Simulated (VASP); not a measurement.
```
Zn
1.0
    1.35536    -2.33525     0.00000
    1.35536     2.33525     0.00000
    0.00000     0.00000     4.81502
Zn
2
Cartesian
  1.35536   0.77842   1.20375
  1.44702  -0.77842   3.61126
```

Method: PBE GGA, VASP's PBE PAW potentials (set 64) (plane waves; VASP 6.6.1). Settings: 400 eV cut-off, 14×14×7 Γ-centred mesh, first-order Methfessel-Paxton smearing of 0.10 eV, potentials Zn.

Give the force on each atom (eV/Å).

```tsv
atom	Fx	Fy	Fz
Zn1	0.051	-0.010	0.000
Zn2	-0.051	0.010	0.000
```

Give the stress tensor in GPa (positive for a compressed cell).

```
-1.70   0.40   0.00
 0.40  -1.24   0.00
 0.00   0.00  -1.10
```
The pressure is its mean diagonal, -1.35 GPa.

The compound is Zn in the hcp structure. The cell was not relaxed at this level, atoms are displaced from their ideal sites.
